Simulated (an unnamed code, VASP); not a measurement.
# Cross-check of CsZrCl3 between VASP and the unnamed code, part 2 of 2

Wanted: the spread between two codes on one cell, functional and k mesh. The cell is generated by rule, not measured, and may not be a known phase. The cell is taken from a series of runs on this material, whose earlier steps may have relaxed, scaled, displaced or heated it; both programs get it as it stands.

VASP 6.6.1 and the unnamed code.

So far: The starting structure; the unnamed code: relaxation of cell and atoms, LDA.

## (3) VASP: relaxation of cell and atoms, LDA

Level of this step: VASP Kohn-Sham DFT of a periodic cell, LDA, VASP PAW LDA potentials, recommended; plane waves and PAW (Cs_sv, Zr_sv, Cl); invented cell (VASP).

The same cell, functional (in two slightly different forms), mesh and smearing now go to VASP, with its own data sets.

Lines of VASP's logs that name or quote its potential files are left out.

INCAR reads:

```
SYSTEM = CsZrCl3
  PREC = Accurate
  ENCUT = 600
  EDIFF = 1E-6
  ISMEAR = -1
  SIGMA = 0.02
  LREAL = .False.
  LASPH = .True.
  NELM = 80
  ALGO = Normal
  ISIF = 3
  LWAVE = .False.
  LCHARG = .False.
  IBRION = 2
  NSW = 100
  EDIFFG = -0.01
```

POSCAR reads:

```
CsZrCl3
1.0
    5.3658000000      0.0000000000      0.0000000000
    0.0000000000      5.3658000000      0.0000000000
    0.0000000000      0.0000000000      5.3658000000
Cs Zr Cl
1 1 3
Direct
    0.0000000000      0.0000000000      0.0000000000
    0.5000000000      0.5000000000      0.5000000000
    0.5000000000      0.5000000000      0.0000000000
    0.5000000000      0.0000000000      0.5000000000
    0.0000000000      0.5000000000      0.5000000000
```

KPOINTS reads:

```
regular mesh
0
Gamma
  4 4 4
  0 0 0
```

PAW data sets: Cs_sv, Zr_sv and Cl (LDA family, release 64).

Started as:

```
> mpirun -np 1 vasp_std > vasp.out
```

Numbers of over 12 decimals in the logs are rounded to 6 here.

What it wrote:

```text
[banner, memory and clock lines left out]
POSCAR found type information on POSCAR CsZrCl
 POSCAR found :  3 types and       5 ions
 LDA part: xc-table for (Slater(with rela. corr.)+CA(PZ))
 , standard interpolation
 POSCAR, INCAR and KPOINTS ok, starting setup
 FFT: planning ... GRIDC
 FFT: planning ... GRID_SOFT
 FFT: planning ... GRID
 WAVECAR not read
 entering main loop
N       E                     dE             d eps       ncg     rms          rms(c)
DAV:   1     0.367031251387E+03    0.36703E+03   -0.21808E+04   500   0.168E+03
DAV:   2     0.405232313487E+01   -0.36298E+03   -0.35921E+03   703   0.331E+02
DAV:   3    -0.243924679180E+02   -0.28445E+02   -0.28261E+02   781   0.929E+01
DAV:   4    -0.256229279956E+02   -0.12305E+01   -0.12181E+01   800   0.153E+01
DAV:   5    -0.256809968017E+02   -0.58069E-01   -0.58001E-01   728   0.209E+00    0.920E+00
DAV:   6    -0.247912366893E+02    0.88976E+00   -0.31533E+00   613   0.764E+00    0.458E+00
DAV:   7    -0.247553306920E+02    0.35906E-01   -0.32490E-01   812   0.232E+00    0.204E+00
DAV:   8    -0.247443017262E+02    0.11029E-01   -0.29896E-02   635   0.109E+00    0.280E-01
DAV:   9    -0.247433819333E+02    0.91979E-03   -0.42805E-03   647   0.319E-01    0.993E-02
DAV:  10    -0.247432420969E+02    0.13984E-03   -0.74169E-04   654   0.128E-01    0.290E-02
DAV:  11    -0.247432450594E+02   -0.29626E-05   -0.43001E-05   654   0.329E-02    0.105E-02
DAV:  12    -0.247432457651E+02   -0.70566E-06   -0.51888E-06   605   0.134E-02
   1 F= -.24743246E+02 E0= -.24739757E+02  d E =-.247432E+02
       N       E                     dE             d eps       ncg     rms          rms(c)
DAV:   1    -0.358676452539E+02   -0.11124E+02   -0.27273E+02   533   0.111E+02    0.289E+01
DAV:   2    -0.269861699123E+02    0.88815E+01   -0.20556E+01   519   0.278E+01    0.771E+00
DAV:   3    -0.253933351185E+02    0.15928E+01   -0.68796E+00   694   0.141E+01    0.515E+00
DAV:   4    -0.254190998633E+02   -0.25765E-01   -0.40869E-01   738   0.231E+00    0.216E+00
DAV:   5    -0.254362874001E+02   -0.17188E-01   -0.14532E-01   809   0.180E+00    0.365E-01
DAV:   6    -0.254358227347E+02    0.46467E-03   -0.34233E-03   604   0.365E-01    0.177E-01
DAV:   7    -0.254360032686E+02   -0.18053E-03   -0.32843E-04   628   0.144E-01    0.261E-02
DAV:   8    -0.254360010790E+02    0.21896E-05   -0.15612E-05   694   0.217E-02    0.164E-02
DAV:   9    -0.254360004841E+02    0.59494E-06   -0.58331E-06   606   0.107E-02
   2 F= -.25436000E+02 E0= -.25432851E+02  d E =-.692755E+00
       N       E                     dE             d eps       ncg     rms          rms(c)
DAV:   1    -0.254517016818E+02   -0.15701E-01   -0.38269E-01   558   0.421E+00    0.991E-01
DAV:   2    -0.254396154028E+02    0.12086E-01   -0.31371E-02   599   0.110E+00    0.315E-01
DAV:   3    -0.254371074893E+02    0.25079E-02   -0.10573E-02   667   0.576E-01    0.155E-01
DAV:   4    -0.254371940388E+02   -0.86550E-04   -0.76348E-04   691   0.100E-01    0.717E-02
DAV:   5    -0.254372343900E+02   -0.40351E-04   -0.22396E-04   755   0.703E-02    0.221E-02
DAV:   6    -0.254372349714E+02   -0.58140E-06   -0.16344E-05   644   0.193E-02    0.623E-03
DAV:   7    -0.254372353200E+02   -0.34862E-06   -0.12463E-06   474   0.611E-03
   3 F= -.25437235E+02 E0= -.25434122E+02  d E =-.693990E+00
[... lines that VASP prints between these steps are left out, but for these:]
 reached required accuracy - stopping structural energy minimisation
```

Hardware: 1 MPI rank of an x86-64 processor (model not recorded), shared host.

From OUTCAR (step 3):

```text
 ion  position               nearest neighbor table
   1  0.000  0.000  0.000-
   2  0.500  0.500  0.500-   3 2.68   4 2.68   5 2.68   3 2.68   4 2.68   5 2.68
   3  0.500  0.500  0.000-   2 2.68   2 2.68
   4  0.500  0.000  0.500-   2 2.68   2 2.68
   5  0.000  0.500  0.500-   2 2.68   2 2.68

----------------------------------------------------------------------------------------

  volume of cell :     154.4911

  direct lattice vectors                    reciprocal lattice vectors
     5.365800000  0.000000000  0.000000000     0.186365500  0.000000000  0.000000000
     0.000000000  5.365800000  0.000000000     0.000000000  0.186365500  0.000000000
     0.000000000  0.000000000  5.365800000     0.000000000  0.000000000  0.186365500

 Following reciprocal coordinates:
            Coordinates               Weight
  0.000000  0.000000  0.000000      1.000000
  0.250000  0.000000  0.000000      6.000000
  0.500000  0.000000  0.000000      3.000000
  0.250000  0.250000  0.000000     12.000000
  0.500000  0.250000  0.000000     12.000000
  0.500000  0.500000  0.000000      3.000000
  0.250000  0.250000  0.250000      8.000000
  0.500000  0.250000  0.250000     12.000000
  0.500000  0.500000  0.250000      6.000000
  0.500000  0.500000  0.500000      1.000000
   k-points           NKPTS =     10   k-points in BZ     NKDIM =     10   number of bands    NBANDS=     25
   number of dos      NEDOS =    301   number of ions     NIONS =      5
   total plane-waves  NPLWV = 110592
   dimension x,y,z NGX =    48 NGY =   48 NGZ =   48
   dimension x,y,z NGXF=    96 NGYF=   96 NGZF=   96
   ions per type =               1   1   3
   NGX,Y,Z   is equivalent  to a cutoff of  14.87, 14.87, 14.87 a.u.
   NGXF,Y,Z  is equivalent  to a cutoff of  29.74, 29.74, 29.74 a.u.
 SYSTEM =  CsZrCl3
[...]
23       5.7568      2.00000
     24       7.0350      0.00000
     25       7.6715      0.00000

 k-point     3 :       0.5000    0.0000    0.0000
  band No.  band energies     occupation
      1     -43.6781      2.00000
      2     -22.0575      2.00000
      3     -22.0103      2.00000
      4     -22.0103      2.00000
      5     -17.0296      2.00000
      6     -11.9775      2.00000
      7     -11.5685      2.00000
      8     -11.3687      2.00000
      9      -3.9628      2.00000
     10      -3.9628      2.00000
     11      -3.8922      2.00000
     12      -1.6772      2.00000
     13      -0.5951      2.00000
     14      -0.5951      2.00000
     15      -0.1606      2.00000
     16       0.0943      2.00000
     17       0.0943      2.00000
     18       0.2110      2.00000
     19       0.7242      2.00000
     20       0.7242      2.00000
     21       5.1053      2.00000
     22       6.7246      0.00000
     23       6.7246      0.00000
     24       7.0469      0.00000
     25       8.0641      0.00000

 k-point     4 :       0.2500    0.2500    0.0000
  band No.  band energies     occupation
      1     -43.6781      2.00000
      2     -22.0341      2.00000
      3     -22.0339      2.00000
      4     -22.0103      2.00000
      5     -17.0317      2.00000
      6     -11.9096      2.00000
      7     -11.5157      2.00000
      8     -11.4873      2.00000
      9      -4.0693      2.00000
     10      -3.9634      2.00000
     11      -3.9359      2.00000
     12      -1.3223      2.00000
     13      -0.8690      2.00000
     14      -0.5202      2.00000
     15      -0.4678      2.00000
     16       0.0848      2.00000
     17       0.2537      2.00000
     18       0.5355      2.00000
     19       0.6053      2.00000
     20       0.8717      2.00000
     21       5.7685      2.00000
     22       5.8532      2.00000
     23       6.2429      0.53038
     24       7.3579      0.00000
     25       8.7107      0.00000

 k-point     5 :       0.5000    0.2500    0.0000
  band No.  band energies     occupation
      1     -43.6779      2.00000
      2     -22.0569      2.00000
      3     -22.0335      2.00000
      4     -22.0100      2.00000
      5     -17.0233      2.00000
      6     -11.8511      2.00000
      7     -11.5041      2.00000
      8     -11.3810      2.00000
      9      -4.0264      2.00000
     10      -3.9910      2.00000
     11      -3.9095      2.00000
     12      -1.7866      2.00000
     13      -0.9830      2.00000
     14      -0.9206      2.00000
     15      -0.4971      2.00000
     16      -0.0736      2.00000
     17       0.2906      2.00000
     18       0.3718      2.00000
     19       0.4543      2.00000
     20       0.9387      2.00000
     21       5.8678      2.00000
     22       6.7432      0.00000
     23       7.0376      0.00000
     24       7.4207      0.00000
     25       9.4124      0.00000

------------------------ aborting loop because EDIFF is reached ----------------------------------------

  FORCE on cell =-STRESS in cart. coord.  units (eV):
  Direction    XX          YY          ZZ          XY          YZ          ZX
  --------------------------------------------------------------------------------------
  augment   -55.75844   -55.75844   -55.75844     0.00000     0.00000     0.00000
  -------------------------------------------------------------------------------------
  Total       -0.0119406     -0.0119406     -0.0119406      0.0000000      0.0000000      0.0000000
  in kB       -0.1508477     -0.1508477     -0.1508477      0.0000000      0.0000000      0.0000000
  external PRESSURE =      -0.1508477 kB  Pullay stress =       0.0000000 kB

 VOLUME and BASIS-vectors are now :
 -----------------------------------------------------------------------------
  energy-cutoff  :      600.00
  volume of cell :      126.82
      direct lattice vectors                 reciprocal lattice vectors
     5.024187058  0.000000000 -0.000000000     0.199037175 -0.000000000 -0.000000000
     0.000000000  5.024187058 -0.000000000    -0.000000000  0.199037175  0.000000000
     0.000000000 -0.000000000  5.024187058     0.000000000  0.000000000  0.199037175

 POSITION                                       TOTAL-FORCE (eV/Angst)
 -----------------------------------------------------------------------------------
      0.00000      0.00000      0.00000         0.000000      0.000000      0.000000
      2.51209      2.51209      2.51209        -0.000000     -0.000000      0.000000
      2.51209      2.51209     -0.00000         0.000000      0.000000      0.000000
      2.51209     -0.00000      2.51209         0.000000      0.000000      0.000000
      0.00000      2.51209      2.51209        -0.000000      0.000000      0.000000
 -----------------------------------------------------------------------------------
    total drift:                                0.000000     -0.000000     -0.000000

  FREE ENERGIE OF THE ION-ELECTRON SYSTEM (eV)
  ---------------------------------------------------
  free  energy   TOTEN  =       -25.4372353200 eV

  energy  without entropy=      -25.4310081854  energy(sigma->0) =      -25.43412175

 reached required accuracy - stopping structural energy minimisation

[... 5 further parts left out ...]
```

CONTCAR:

```
CsZrCl3
   1.00000000000000
     5.0241870576218961    0.0000000000000000   -0.0000000000000000
     0.0000000000000000    5.0241870576218961   -0.0000000000000000
     0.0000000000000000   -0.0000000000000000    5.0241870576218961
  Cs              Zr              Cl
     1     1     3
Direct
     0.0000000000000000    0.0000000000000000    0.0000000000000000
     0.5000000000000000    0.5000000000000000    0.5000000000000000
     0.5000000000000000    0.5000000000000000    0.0000000000000000
     0.5000000000000000    0.0000000000000000    0.5000000000000000
     0.0000000000000000    0.5000000000000000    0.5000000000000000
```

## (4) Differences

Known differences besides the potentials themselves: the two LDA forms differ slightly; the cutoff is 420 eV in the unnamed code and 600 eV in VASP; VASP's log shows a relativistic correction to its local exchange, the unnamed code's none; the unnamed code adds a Pulay correction to the stress that steers its cell, VASP none. Total energies have different zeros and are not compared.

Both answers:

| quantity | unnamed code | VASP | difference |
| --- | --- | --- | --- |
| volume (Å³) | 126.31 | 126.82 | -0.41 % |
| edge a after relaxation, in the typed setting (Å) | 5.017 | 5.024 | -0.14 % |

## (5) Summary of results

```
difference in volume (relaxation of cell and atoms, LDA) : -0.41 %
```

The difference in volume is -0.41 % (relaxation of cell and atoms, LDA), within the 1.2 % picked in this series as the mark of a large difference, as far as the stopping tolerances let one tell. Such differences can come from data sets, numerical settings and the points named under the comparisons, not from the functional's error against experiment.

[Lines on the potential files, build, host, timing and source positions are cut from VASP's logs without a mark.]

[Logs are printed without paths, hosts, clocks, repeated set-up lines and the standing remarks that a program may print on its own settings, such as how far it seeks lower states.]

[Hosts, paths, dates, database ids (printed as entryN), source tags and the programs' standing remarks are cut or masked in the printed files.]

[VASP runs that did not converge can be left out without a line of their own.]
